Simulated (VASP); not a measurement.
# OsRu in VASP: a series of runs

OsRu is run at these levels: LDA; tasks: single point.

All numbers are computed with VASP 6.6.1; they aren't measurements. Logs are shortened: lines on timing, memory, paths and dates and some standing lists are left out, and cuts for length are marked.

### 1 The cell of the first run

The cell holds a slab with vacuum, 2 atoms: a = 2.645 Å, b = 2.645 Å, c = 27.580 Å, α = 90.00°, β = 90.00°, γ = 90.00°.

### 2 Single point, LDA

Input file INCAR:

```
SYSTEM = OsRu
  PREC = Accurate
  ENCUT = 520
  EDIFF = 1E-7
  ISMEAR = 1
  SIGMA = 0.2
  LREAL = .False.
  LASPH = .True.
  NELM = 80
  ALGO = Normal
  ISIF = 2
  LWAVE = .False.
  LCHARG = .False.
  LDIPOL = .True.
  IDIPOL = 3
  DIPOL = 0.5 0.5 0.234
  GGA = CA
  NBANDS = 18
```

Input file KPOINTS:

```
regular mesh
0
Gamma
  12 12 1
  0 0 0
```

Input file POSCAR:

```
OsRu
1.0
    2.6454778957      0.0000000000      0.0000000000
    0.0000000000      2.6454778957      0.0000000000
    0.0000000000      0.0000000000     27.5798017935
Os Ru
1 1
Direct
    0.0000000000      0.0000000000      0.2036959472
    0.5000000000      0.5000000000      0.2636714435
```

Potentials or basis: VASP PAW LDA potentials, release 64 (Os, Ru_pv).

Started as:

```console
> cat potpaw_LDA.64/Os/POTCAR potpaw_LDA.64/Ru_pv/POTCAR > POTCAR
> mpirun -np 1 vasp_std > vasp.out
```

OUTCAR:

```text
SYSTEM = OsRu
   PREC = Accurate
   ENCUT = 520
   EDIFF = 1E-7
   ISMEAR = 1
   LREAL = .False.
   LASPH = .True.
   NELM = 80
   ISIF = 2
   GGA = CA

 ion  position               nearest neighbor table
   1  0.000  0.000  0.204-   2 2.50   2 2.50   2 2.50   2 2.50
   2  0.500  0.500  0.264-   1 2.50   1 2.50   1 2.50   1 2.50

  LATTYP: Found a simple tetragonal cell.
 ALAT       =     2.6454778957
 C/A-ratio  =    10.4252626107

  Lattice vectors:

 A1 = (   2.6454778957,   0.0000000000,   0.0000000000)
 A2 = (   0.0000000000,   2.6454778957,   0.0000000000)
 A3 = (   0.0000000000,   0.0000000000,  27.5798017935)

Analysis of symmetry for initial positions (statically):
=====================================================================
 Subroutine PRICEL returns:
 Original cell was already a primitive cell.

 Routine SETGRP: Setting up the symmetry group for a
 simple tetragonal supercell.

 Subroutine GETGRP returns: Found  8 space group operations
 (whereof  8 operations were pure point group operations)
 out of a pool of 16 trial point group operations.

The static configuration has the point symmetry C_4v.

Analysis of symmetry for dynamics (positions and initial velocities):
=====================================================================
 Subroutine PRICEL returns:
 Original cell was already a primitive cell.

 Routine SETGRP: Setting up the symmetry group for a
 simple tetragonal supercell.

 Subroutine GETGRP returns: Found  8 space group operations
 (whereof  8 operations were pure point group operations)
 out of a pool of 16 trial point group operations.

The dynamic configuration has the point symmetry C_4v.

 Subroutine INISYM returns: Found  8 space group operations
 (whereof  8 operations are pure point group operations),
 and found     1 'primitive' translations

----------------------------------------------------------------------------------------

                                     Primitive cell

  volume of cell :     193.0187

  direct lattice vectors                    reciprocal lattice vectors
     2.645477896  0.000000000  0.000000000     0.378003536  0.000000000  0.000000000
     0.000000000  2.645477896  0.000000000     0.000000000  0.378003536  0.000000000
     0.000000000  0.000000000 27.579801793     0.000000000  0.000000000  0.036258419

  length of vectors
[... 87 lines left out ...]
   NFREE  =      0    steps in history (QN), initial steepest desc. (CG)
   ISIF   =      2    stress and relaxation
   ISYM   =      2    0-nonsym 1-usesym 2-fastsym
   POTIM  = 0.5000    time-step for ionic-motion
   TEBEG  =    0.0;   TEEND  =   0.0 temperature during run
   PSTRESS=    0.0 pullay stress
   NELECT =      22.0000    total number of electrons
   NUPDOWN=      -1.0000    fix difference up-down
   EMIN   =  10.00;   EMAX   =-10.00  energy-range for DOS
   EFERMI =   0.00;   METHOD = LEGACY
   ISMEAR =     1;   SIGMA  =   0.20  broadening in eV -4-tet -1-fermi 0-gaus
   EFERMI_NEDOS =   21; number of points for ismear=-14 and -15
   IALGO  =     38    algorithm
   IMIX   =      4    mixing-type and parameters
     AMIX     =   0.40;   BMIX     =  1.00
     AMIX_MAG =   1.60;   BMIX_MAG =  1.00
  volume/ion in A,a.u.               =      96.51       651.28
  Fermi-wavevector in a.u.,A,eV,Ry     =   0.793748  1.499966  8.572156  0.630036
  Thomas-Fermi vector in A             =   1.899744
   LORBIT       =      0    0 simple, 1 ext, 2 COOP (PROOUT), +10 PAW based schemes
   GGA     = CA    functional components
   LHFCALC =     F    Hartree Fock is set to
   AEXX    =    0.0000 exact exchange contribution
   IVDW    =     0    specifies the selected vdW correction
   LEPSILON=     F    determine dielectric tensor
   LRPA    =     F    only Hartree local field effects (RPA)
 non-spin polarized calculation
 Methfessel and Paxton  Order N= 1 SIGMA  =   0.20
  energy-cutoff  :      520.00
  volume of cell :      193.02
 maximum number of plane-waves:      5233
 NGX is ok and might be reduce to    20
   NGX =  9   NGY =  9   NGZ =103

 dipolmoment           0.000000      0.000000      0.021396 electrons x Angstroem

 number of electron      21.9999996 magnetization

 dipolmoment           0.000000      0.000000     -0.026214 electrons x Angstroem

 Free energy of the ion-electron system (eV)
  ---------------------------------------------------
  ext. energy  EPLUGINS =         0.00000000
  ---------------------------------------------------
  free energy    TOTEN  =       -19.77383702 eV

  energy without entropy =      -19.77060141  energy(sigma->0) =      -19.77275848

 E-fermi :  -2.9182     XC(G=0):  -2.7801

 val. band max:       -2.9491505215   @ k =   0.1667   0.1667   0.0000
 cond. band min:      -2.8866011125   @ k =   0.1667   0.0000   0.0000
 fundamental gap:      0.0625494090
 Fermi energy:        -2.9181902354

 k-point     1 :       0.0000    0.0000    0.0000
  band No.  band energies     occupation
      1     -45.5788      2.00000
      2     -45.2199      2.00000
      3     -45.2199      2.00000
      4     -10.9700      2.00000
      5      -9.3651      2.00000
      6      -9.2599      2.00000
[... 481 lines left out ...]
      5      -8.2495      2.00000
      6      -8.0274      2.00000
[... 10 lines left out ...]
     17       6.6044      0.00000
     18       7.6238      0.00000

 [... further k-points ...]

------------------------ aborting loop because EDIFF is reached ----------------------------------------

 vacuum level on the upper side and lower side of the slab       (xc-potential included)        -0.341         0.324

  FORCE on cell =-STRESS in cart. coord.  units (eV):
  Direction    XX          YY          ZZ          XY          YZ          ZX
  --------------------------------------------------------------------------------------
  -------------------------------------------------------------------------------------
  Total        0.2398909      0.2398909      0.2221698      0.0000000      0.0000000      0.0000000
  in kB        1.9912464      1.9912464      1.8441496      0.0000000      0.0000000      0.0000000
  external PRESSURE =       1.9422141 kB  Pullay stress =       0.0000000 kB

 VOLUME and BASIS-vectors are now :
 -----------------------------------------------------------------------------
  energy-cutoff  :      520.00
  volume of cell :      193.02
      direct lattice vectors                 reciprocal lattice vectors
     2.645477896  0.000000000  0.000000000     0.378003536  0.000000000  0.000000000
     0.000000000  2.645477896  0.000000000     0.000000000  0.378003536  0.000000000
     0.000000000  0.000000000 27.579801793     0.000000000  0.000000000  0.036258419

 POSITION                                       TOTAL-FORCE (eV/Angst)
 -----------------------------------------------------------------------------------
      0.00000      0.00000      5.61789         0.000000      0.000000     -0.152330
      1.32274      1.32274      7.27201         0.000000     -0.000000      0.152330
 -----------------------------------------------------------------------------------
    total drift:                               -0.000000      0.000000     -0.001038

  FREE ENERGIE OF THE ION-ELECTRON SYSTEM (eV)
  ---------------------------------------------------
  free  energy   TOTEN  =       -19.7738370191 eV

  energy  without entropy=      -19.7706014124  energy(sigma->0) =      -19.77275848

 vacuum level on the upper side and lower side of the slab         1.988         2.695
```

stdout:

```text
POSCAR found type information on POSCAR OsRu
 POSCAR found :  2 types and       2 ions
 scaLAPACK will be used
 LDA part: xc-table for (Slater(with rela. corr.)+CA(PZ))
 , standard interpolation
 POSCAR, INCAR and KPOINTS ok, starting setup
 FFT: planning ... GRIDC
 FFT: planning ... GRID_SOFT
 FFT: planning ... GRID
 WAVECAR not read
 entering main loop
```

It took 2.2 min on 1 thread of Intel Xeon Platinum 8259CL at 2.50GHz (Skylake/Cascade Lake), shared host; peak memory 0.29 GiB.

What came out:

```
Free energy            : -19.7738 eV
Largest force          : 0.152 eV/Å
Band gap on the k mesh : zero (bands 11 and 12 overlap by 1.57 eV)
```

Forces in eV/Å, atoms in the order of the input:
```
Os   0.000  0.000 -0.152
Ru   0.000  0.000  0.152
```

Caveat: spin-orbit coupling is left out, which moves the levels of the heavy elements.

### 3 Single point, LDA

Input file INCAR:

```
PREC     = Accurate       # precision mode
ENCUT    = 520            # plane-wave cutoff, eV
EDIFF    = 1E-7           # SCF threshold, eV
ISMEAR   = 1              # smearing method
SIGMA    = 0.2            # smearing width, eV
LREAL    = False          # projectors in reciprocal space
LASPH    = True           # aspherical terms in the spheres
NELM     = 80             # most SCF steps
ALGO     = Normal         # electronic algorithm
ISIF     = 2              # what is computed and relaxed
LWAVE    = False          # write WAVECAR
LCHARG   = False          # write CHGCAR
LDIPOL   = True         
IDIPOL   = 3            
DIPOL    = 0.5 0.5 0.234
GGA      = CA             # functional
NBANDS   = 18             # bands
```

Input file KPOINTS:

```
regular mesh
0
Gamma
  12 12 1
```

Input file POSCAR:

```
OsRu
1.0
    2.6468369668      0.0000000000      0.0000000000
    0.0000000000      2.6468369668      0.0000000000
    0.0000000000      0.0000000000     27.5798017935
Os Ru
1 1
Direct
    0.0000000000      0.0000000000      0.2037446890
    0.5000000000      0.5000000000      0.2636227017
```

Potentials or basis: VASP PAW LDA potentials, release 64 (Os, Ru_pv).

Started as:

```console
> cat potpaw_LDA.64/Os/POTCAR potpaw_LDA.64/Ru_pv/POTCAR > POTCAR
> mpirun -np 1 vasp_std > vasp.out
```

Run time: 2.1 min. Hardware: 1 thread of Intel Xeon Platinum 8259CL at 2.50GHz (Skylake/Cascade Lake), shared host; peak memory 0.28 GiB.

Results (log left out):

```
Free energy            : -19.7737 eV
Largest force          : 0.159 eV/Å
Band gap on the k mesh : zero (bands 11 and 12 overlap by 1.57 eV)
```

Forces on the atoms (eV/Å):
```
Os   0.000  0.000 -0.159
Ru   0.000  0.000  0.159
```

Levels at points of the mesh, in eV from the Fermi level:
| k point | band 8 | band 9 | band 10 | band 11 | band 12 | band 13 | band 14 | band 15 |
| --- | --- | --- | --- | --- | --- | --- | --- | --- |
| (0.00, 0.00, 0.00) | -1.96 | -1.96 | -1.25 | -0.85 | 0.11 | 1.79 | 1.79 | 2.33 |
| (0.50, 0.00, 0.00) | -2.57 | -2.46 | -1.38 | -1.35 | 1.64 | 1.97 | 2.88 | 3.31 |
| (0.50, 0.50, 0.00) | -0.19 | -0.19 | 0.72 | 1.14 | 2.51 | 3.77 | 5.65 | 5.65 |

Caveat: spin-orbit coupling is left out, which moves the levels of the heavy elements.
